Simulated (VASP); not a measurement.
# Ge5Br in VASP: a series of runs

The runs below take Ge5Br through work function, with PBE+D3(BJ).

Program: VASP 6.6.1. These are calculated values, not measurements. Logs are shortened: lines on timing, memory, paths and dates and some standing lists are left out, and cuts for length are marked.

### Step 1. The structure

The cell holds a slab with vacuum, 12 atoms: a = 4.033 Å, b = 4.033 Å, c = 32.675 Å, α = 90.00°, β = 90.00°, γ = 120.00°.

The cell was built by a generator and needn't be a form met in nature.

### Step 2. Work function, PBE+D3(BJ)

File INCAR:

```
SYSTEM = Ge5Br
PREC = Accurate
ENCUT = 520
EDIFF = 1E-7
ISMEAR = 0
SIGMA = 0.03
LREAL = .FALSE.
LASPH = .TRUE.
NELM = 100
ALGO = Normal
ISIF = 2
LWAVE = .FALSE.
LCHARG = .TRUE.
LDIPOL = .TRUE.
IDIPOL = 3
DIPOL = 0.5 0.5 0.500
GGA = PE
IVDW = 12
LVHAR = .TRUE.
LVACPOTAV = .TRUE.
KPAR = 4
```

File KPOINTS:

```
Automatic mesh
0
G
  7 7 1
  0 0 0
```

File POSCAR:

```
Ge5Br                                   
1.0
    4.0330683600      0.0000000000      0.0000000000
   -2.0165342300      3.4927396400      0.0000000000
    0.0000000000      0.0000000000     32.6751571600
  Ge              Br            
    10     2
Direct
     0.0000000000000000    0.0000000000000000    0.2871558787429702
     0.6666669999999968    0.3333330000000032    0.3112606462947405
     0.6666669999999968    0.3333330000000032    0.3868321138381579
     0.3333330000000032    0.6666669999999968    0.4120078423813723
     0.3333330000000032    0.6666669999999968    0.4874843074686046
     0.0000000000000000    0.0000000000000000    0.5125156925313955
     0.0000000000000000    0.0000000000000000    0.5879952276186262
     0.6666669999999968    0.3333330000000032    0.6131709561618407
     0.6666669999999968    0.3333330000000032    0.6887393537052594
     0.3333330000000032    0.6666669999999968    0.7128441212570299
     0.3333330000000032    0.6666669999999968    0.7840820053108292
     0.0000000000000000    1.0000000000000000    0.2159179946891709
```

Potentials or basis: VASP PAW PBE potentials, release 64 (Ge_d, Br).

The run is started by

```console
$ cat potpaw_PBE.64/Ge_d/POTCAR potpaw_PBE.64/Br/POTCAR > POTCAR
$ mpirun -np 4 vasp_std > vasp.out
```

OUTCAR:

```text
SYSTEM = Ge5Br
   PREC = Accurate
   ENCUT = 520
   EDIFF = 1E-7
   ISMEAR = 0
   LREAL = .FALSE.
   LASPH = .TRUE.
   NELM = 100
   ISIF = 2
   GGA = PE
   IVDW = 12
 IVDW          = 12

 ion  position               nearest neighbor table
   1  0.000  0.000  0.287-  12 2.33   2 2.46   2 2.46   2 2.46
   2  0.667  0.333  0.311-   1 2.46   1 2.46   1 2.46   3 2.47
   3  0.667  0.333  0.387-   2 2.47   4 2.47   4 2.47   4 2.47
   4  0.333  0.667  0.412-   5 2.47   3 2.47   3 2.47   3 2.47
   5  0.333  0.667  0.487-   4 2.47   6 2.47   6 2.47   6 2.47
   6  0.000  0.000  0.513-   7 2.47   5 2.47   5 2.47   5 2.47
   7  0.000  0.000  0.588-   6 2.47   8 2.47   8 2.47   8 2.47
   8  0.667  0.333  0.613-   9 2.47   7 2.47   7 2.47   7 2.47
   9  0.667  0.333  0.689-  10 2.46  10 2.46  10 2.46   8 2.47
  10  0.333  0.667  0.713-  11 2.33   9 2.46   9 2.46   9 2.46
  11  0.333  0.667  0.784-  10 2.33
  12  0.000  0.000  0.216-   1 2.33

  LATTYP: Found a hexagonal cell.
 ALAT       =     4.0330683600
 C/A-ratio  =     8.1018108902

  Lattice vectors:

 A1 = (   4.0330683600,   0.0000000000,   0.0000000000)
 A2 = (  -2.0165342300,   3.4927396400,   0.0000000000)
 A3 = (   0.0000000000,   0.0000000000,  32.6751571600)

Analysis of symmetry for initial positions (statically):
=====================================================================
 Subroutine PRICEL returns:
 Original cell was already a primitive cell.

 Routine SETGRP: Setting up the symmetry group for a
 hexagonal supercell.

 Subroutine GETGRP returns: Found 12 space group operations
 (whereof  6 operations were pure point group operations)
 out of a pool of 24 trial point group operations.

The static configuration has the point symmetry C_3v.
 The point group associated with its full space group is D_3d.

Analysis of symmetry for dynamics (positions and initial velocities):
=====================================================================
 Subroutine PRICEL returns:
 Original cell was already a primitive cell.

 Routine SETGRP: Setting up the symmetry group for a
 hexagonal supercell.

 Subroutine GETGRP returns: Found 12 space group operations
 (whereof  6 operations were pure point group operations)
 out of a pool of 24 trial point group operations.

The dynamic configuration has the point symmetry C_3v.
 The point group associated with its full space group is D_3d.

 Subroutine INISYM returns: Found 12 space group operations
 (whereof  6 operations are pure point group operations),
 and found     1 'primitive' translations

----------------------------------------------------------------------------------------

                                     Primitive cell

  volume of cell :     460.2772

  direct lattice vectors                    reciprocal lattice vectors
     4.033068360  0.000000000  0.000000000     0.247950174  0.143154104  0.000000000
    -2.016534230  3.492739640  0.000000000     0.000000000  0.286308200  0.000000000
     0.000000000  0.000000000 32.675157160     0.000000000  0.000000000  0.030604290

  length of vectors
     4.033068360  4.033068372 32.675157160     0.286308201  0.286308200  0.030604290

  position of ions in fractional coordinates (direct lattice)
     0.000000000  0.000000000  0.287155879
     0.666667000  0.333333000  0.311260646
     0.666667000  0.333333000  0.386832114
     0.333333000  0.666667000  0.412007842
     0.333333000  0.666667000  0.487484307
     0.000000000  0.000000000  0.512515693
     0.000000000  0.000000000  0.587995228
     0.666667000  0.333333000  0.613170956
     0.666667000  0.333333000  0.688739354
     0.333333000  0.666667000  0.712844121
     0.333333000  0.666667000  0.784082005
     0.000000000  0.000000000  0.215917995

  ion indices of the primitive-cell ions
   primitive index   ion index
                 1           1
                 2           2
                 3           3
                 4           4
                 5           5
                 6           6
                 7           7
                 8           8
                 9           9
                10          10
                11          11
                12          12

----------------------------------------------------------------------------------------

 KPOINTS: Automatic mesh

Automatic generation of k-mesh.
 Grid dimensions read from file:
 generate k-points for:    7    7    1

 Generating k-lattice:

  Cartesian coordinates                     Fractional coordinates (reciprocal lattice)
     0.035421453  0.020450586  0.000000000     0.142857143  0.000000000  0.000000000
     0.000000000  0.040901171  0.000000000     0.000000000  0.142857143  0.000000000
     0.000000000  0.000000000  0.030604290     0.000000000  0.000000000  1.000000000

  Length of vectors
     0.040901172  0.040901171  0.030604290

  Shift w.r.t. Gamma in fractional coordinates (k-lattice)
     0.000000000  0.000000000  0.000000000

 Subroutine IBZKPT returns following result:
 ===========================================

 Found      8 irreducible k-points:

 Following reciprocal coordinates:
            Coordinates               Weight
  0.000000  0.000000  0.000000      1.000000
  0.142857  0.000000  0.000000      6.000000
  0.285714  0.000000  0.000000      6.000000
  0.428571  0.000000  0.000000      6.000000
  0.142857  0.142857  0.000000      6.000000
  0.285714  0.142857  0.000000     12.000000
  0.428571  0.142857  0.000000      6.000000
  0.285714  0.285714  0.000000      6.000000
   k-points           NKPTS =      8   k-points in BZ     NKDIM =      8   number of bands    NBANDS=     92
   number of dos      NEDOS =    301   number of ions     NIONS =     12
   total plane-waves  NPLWV = 225000
   dimension x,y,z NGX =    30 NGY =   30 NGZ =  250
   dimension x,y,z NGXF=    60 NGYF=   60 NGZF=  500
   ions per type =              10   2
   NGX,Y,Z   is equivalent  to a cutoff of  12.37, 12.37, 12.72 a.u.
   NGXF,Y,Z  is equivalent  to a cutoff of  24.73, 24.73, 25.44 a.u.
 SYSTEM =  Ge5Br
   PREC   = accura    normal or accurate (medium, high low for compatibility)
   ISTART =      0    job   : 0-new  1-cont  2-samecut
   ICHARG =      2    charge: 1-file 2-atom 10-const
   ISPIN  =      1    spin polarized calculation?
   LNONCOLLINEAR =      F non collinear calculations
   LSORBIT =      F    spin-orbit coupling
   LASPH  =      T    aspherical Exc in radial PAW
   ENCUT  =  520.0 eV  38.22 Ry    6.18 a.u.   7.50  7.50 60.75*2*pi/ulx,y,z
   NELM   =    100;   NELMIN=  2; NELMDL= -5     # of ELM steps
   EDIFF  = 0.1E-06   stopping-criterion for ELM
   LREAL  =      F    real-space projection
   EDIFFG = 0.1E-05   stopping-criterion for IOM
   NSW    =      0    number of steps for IOM
   IBRION =     -1    ionic relax: 0-MD 1-quasi-New 2-CG
   NFREE  =      0    steps in history (QN), initial steepest desc. (CG)
   ISIF   =      2    stress and relaxation
   ISYM   =      2    0-nonsym 1-usesym 2-fastsym
   POTIM  = 0.5000    time-step for ionic-motion
   TEBEG  =    0.0;   TEEND  =   0.0 temperature during run
   PSTRESS=    0.0 pullay stress
   NELECT =     154.0000    total number of electrons
   NUPDOWN=      -1.0000    fix difference up-down
   EMIN   =  10.00;   EMAX   =-10.00  energy-range for DOS
   EFERMI =   0.00;   METHOD = LEGACY
   ISMEAR =     0;   SIGMA  =   0.03  broadening in eV -4-tet -1-fermi 0-gaus
   EFERMI_NEDOS =   21; number of points for ismear=-14 and -15
   IALGO  =     38    algorithm
   IMIX   =      4    mixing-type and parameters
     AMIX     =   0.40;   BMIX     =  1.00
     AMIX_MAG =   1.60;   BMIX_MAG =  1.00
  volume/ion in A,a.u.               =      38.36       258.84
  Fermi-wavevector in a.u.,A,eV,Ry     =   1.136515  2.147702 17.574193  1.291667
  Thomas-Fermi vector in A             =   2.273220
   LORBIT       =      0    0 simple, 1 ext, 2 COOP (PROOUT), +10 PAW based schemes
   GGA     = PE    functional components
   LHFCALC =     F    Hartree Fock is set to
   AEXX    =    0.0000 exact exchange contribution
   IVDW    =    12    specifies the selected vdW correction
   LEPSILON=     F    determine dielectric tensor
   LRPA    =     F    only Hartree local field effects (RPA)
 non-spin polarized calculation
 Gauss-broadening in eV      SIGMA  =   0.03
  energy-cutoff  :      520.00
  volume of cell :      460.28
 maximum number of plane-waves:     12453
 NGX is ok and might be reduce to    30
   NGX = 15   NGY = 15   NGZ =121

 number of electron     154.0000023 magnetization

 dipolmoment           0.000000      0.000000     -0.001118 electrons x Angstroem

 Free energy of the ion-electron system (eV)
  ---------------------------------------------------
  ext. energy  EPLUGINS =         0.00000000
  ---------------------------------------------------
  free energy    TOTEN  =       -49.78103935 eV

  energy without entropy =      -49.78094077  energy(sigma->0) =      -49.78099006

 E-fermi :   0.5650     XC(G=0):  -6.3738

 val. band max:        0.5167327879   @ k =   0.0000   0.0000   0.0000
 cond. band min:       0.6074323143   @ k =   0.0000   0.0000   0.0000
 fundamental gap:      0.0906995265
 Fermi energy:         0.5650277905

 k-point     1 :       0.0000    0.0000    0.0000
  band No.  band energies     occupation
      1     -24.3992      2.00000
      2     -24.3898      2.00000
      3     -24.3898      2.00000
      4     -24.3849      2.00000
      5     -24.3754      2.00000
      6     -24.3754      2.00000
[... 81 lines left out ...]
     88       3.7740      0.00000
     89       4.1549      0.00000

 k-point     2 :       0.1429    0.0000    0.0000
  band No.  band energies     occupation
      1     -24.4058      2.00000
      2     -24.3918      2.00000
      3     -24.3915      2.00000
      4     -24.3865      2.00000
      5     -24.3775      2.00000
      6     -24.3722      2.00000
[... 81 lines left out ...]
     88       4.2042      0.00000
     89       4.2950      0.00000

 k-point     3 :       0.2857    0.0000    0.0000
  band No.  band energies     occupation
      1     -24.4128      2.00000
      2     -24.3985      2.00000
      3     -24.3947      2.00000
      4     -24.3840      2.00000
      5     -24.3804      2.00000
      6     -24.3697      2.00000
[... 81 lines left out ...]
     88       4.8254      0.00000
     89       5.2350      0.00000

 k-point     4 :       0.4286    0.0000    0.0000
  band No.  band energies     occupation
      1     -24.4154      2.00000
      2     -24.4012      2.00000
      3     -24.3957      2.00000
      4     -24.3823      2.00000
      5     -24.3814      2.00000
      6     -24.3681      2.00000
[... 81 lines left out ...]
     88       4.6251      0.00000
     89       4.9222      0.00000

 k-point     5 :       0.1429    0.1429    0.0000
  band No.  band energies     occupation
      1     -24.4112      2.00000
      2     -24.3969      2.00000
      3     -24.3958      2.00000
      4     -24.3835      2.00000
      5     -24.3815      2.00000
      6     -24.3692      2.00000
[... 81 lines left out ...]
     88       4.0652      0.00000
     89       4.5584      0.00000

 k-point     6 :       0.2857    0.1429    0.0000
  band No.  band energies     occupation
      1     -24.4150      2.00000
      2     -24.4007      2.00000
      3     -24.3999      2.00000
      4     -24.3855      2.00000
      5     -24.3814      2.00000
      6     -24.3671      2.00000
[... 81 lines left out ...]
     88       4.7214      0.00000
     89       5.0944      0.00000

 k-point     7 :       0.4286    0.1429    0.0000
  band No.  band energies     occupation
      1     -24.4160      2.00000
      2     -24.4017      2.00000
      3     -24.4014      2.00000
      4     -24.3870      2.00000
      5     -24.3807      2.00000
      6     -24.3665      2.00000
[... 81 lines left out ...]
     88       4.6505      0.00000
     89       4.7809      0.00000

 k-point     8 :       0.2857    0.2857    0.0000
  band No.  band energies     occupation
      1     -24.4165      2.00000
      2     -24.4060      2.00000
      3     -24.4022      2.00000
      4     -24.3916      2.00000
      5     -24.3801      2.00000
      6     -24.3659      2.00000
[... 81 lines left out ...]
     88       5.5116      0.00000
     89       5.5630      0.00000
 [bands above 89 left out]

------------------------ aborting loop because EDIFF is reached ----------------------------------------

 Edisp (eV)   -3.07672

 E8    (eV) :    -1.3812

  FORCE on cell =-STRESS in cart. coord.  units (eV):
  Direction    XX          YY          ZZ          XY          YZ          ZX
  --------------------------------------------------------------------------------------
  -------------------------------------------------------------------------------------
  Total       0.79213     0.79213    -0.03365    -0.00000     0.00000    -0.00000
  in kB       2.75733     2.75733    -0.11712    -0.00000     0.00000    -0.00000
  external pressure =        1.80 kB  Pullay stress =        0.00 kB

 VOLUME and BASIS-vectors are now :
 -----------------------------------------------------------------------------
  energy-cutoff  :      520.00
  volume of cell :      460.28
      direct lattice vectors                 reciprocal lattice vectors
     4.033068360  0.000000000  0.000000000     0.247950174  0.143154104  0.000000000
    -2.016534230  3.492739640  0.000000000     0.000000000  0.286308200  0.000000000
     0.000000000  0.000000000 32.675157160     0.000000000  0.000000000  0.030604290

 POSITION                                       TOTAL-FORCE (eV/Angst)
 -----------------------------------------------------------------------------------
      0.00000      0.00000      9.38286         0.000000     -0.000000     -0.002917
      2.01654      1.16425     10.17049        -0.000000     -0.000000      0.002919
      2.01654      1.16425     12.63980        -0.000000     -0.000000      0.004372
     -0.00000      2.32849     13.46242         0.000000     -0.000000      0.004501
     -0.00000      2.32849     15.92863         0.000000      0.000000      0.001242
      0.00000      0.00000     16.74653         0.000000      0.000000     -0.001242
      0.00000      0.00000     19.21284        -0.000000      0.000000     -0.004501
      2.01654      1.16425     20.03546        -0.000000      0.000000     -0.004372
      2.01654      1.16425     22.50467         0.000000      0.000000     -0.002919
     -0.00000      2.32849     23.29229        -0.000000      0.000000      0.002917
     -0.00000      2.32849     25.62000        -0.000000      0.000000      0.006172
      0.00000      0.00000      7.05515         0.000000      0.000000     -0.006172
 -----------------------------------------------------------------------------------
    total drift:                                0.000413     -0.000239     -0.228180

  FREE ENERGIE OF THE ION-ELECTRON SYSTEM (eV)
  ---------------------------------------------------
  free  energy   TOTEN  =       -52.8577612773 eV

  energy  without entropy=      -52.8576626894  energy(sigma->0) =      -52.85771198

 vacuum level on the upper side and lower side of the slab         5.952         5.966
```

Run time: 3.3 min. Hardware: 4 MPI ranks of Intel Xeon Platinum 8488C (Sapphire Rapids), shared host; peak memory 0.62 GiB.

What came out:

* Free energy: -52.8578 eV
* Largest force: 0.006 eV/Å
* Band gap on the k mesh: 0.09 eV, direct
* Dispersion energy per atom: -0.256 eV
* Ionisation potential of the upper face: 5.44 eV

Forces in eV/Å, atoms in the order of the input:
```
Ge   0.000  0.000 -0.003
Ge   0.000  0.000  0.003
Ge   0.000  0.000  0.004
Ge   0.000  0.000  0.005
Ge   0.000  0.000  0.001
Ge   0.000  0.000 -0.001
Ge   0.000  0.000 -0.005
Ge   0.000  0.000 -0.004
Ge   0.000  0.000 -0.003
Ge   0.000  0.000  0.003
Br   0.000  0.000  0.006
Br   0.000  0.000 -0.006
```

Expect the measured gap to be larger: semilocal functionals such as PBE lack the derivative discontinuity.

(Continued in part 2 of 2.)
